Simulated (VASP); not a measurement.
An input for the unnamed code (written as the equivalent of a VASP run, and not itself run):

Unnamed-code input:
```yaml
crystal:
  lattice:
    - [1.4920215, -2.5842566, 0.0000000]
    - [1.4920215, 2.5842566, 0.0000000]
    - [0.0000000, 0.0000000, 3.2512143]
  atoms:
    - { symbol: Al, position: [0.0000000, 0.0000000, 0.0000000] }
    - { symbol: B, position: [0.3333330, 0.6666670, 0.5000000] }
    - { symbol: B, position: [0.6666670, 0.3333330, 0.5000000] }
kpoints:
  mp_grid: { grid: [12, 12, 9] }
hamiltonian:
  xc: pbe
  pseudopotentials: { kind: paw }
scf:
  occupations: { method: methfessel_paxton, width: 0.1 }
  max_iter: 100
relax:
  max_steps: 40
  f_tol: 0.02
  cell: { p_target: 5 }
output: { forces: true, stress: true, eigenvalues: true }
```

**Question.** Translate this input to VASP (INCAR, KPOINTS, POSCAR, choice of POTCAR).

**Answer.** One answer among several that fit: 
KPOINTS:
```
Automatic mesh
0
G
  12 12 9
0 0 0
```

**INCAR**
```
SYSTEM = AlB2
PREC = Accurate
ENCUT = 620
EDIFF = 1E-6
NELM = 100
ALGO = Normal
LREAL = .FALSE.
LASPH = .TRUE.
ISMEAR = 1
SIGMA = 0.1
GGA = PE
LWAVE = .FALSE.
LCHARG = .FALSE.
IBRION = 2
ISIF = 3
NSW = 40
EDIFFG = -0.02
PSTRESS = 50
```

### POSCAR
```
AlB2
1
    1.4920215401    -2.5842566434    -0.0000000000
    1.4920215401     2.5842566434     0.0000000000
   -0.0000000000    -0.0000000000     3.2512142732
Al B
1 2
Direct
  0.0000000000   0.0000000000   0.0000000000
  0.3333330000   0.6666670000   0.5000000000
  0.6666670000   0.3333330000   0.5000000000
```

POTCAR, in this order: Al B (PBE.64 set). Program: vasp_std.

What does not carry over: each code has its own PAW files, so the cut-off isn't converted (ENCUT is set for VASP's; basis.ecutwfc is left out, and the unnamed code then takes the one that its files recommend); the unnamed code stops its SCF on the density residual and VASP on the energy change (EDIFF).

The compound is AlB2 in the AlB2 type structure. It was relaxed first under an external pressure of 5 GPa.
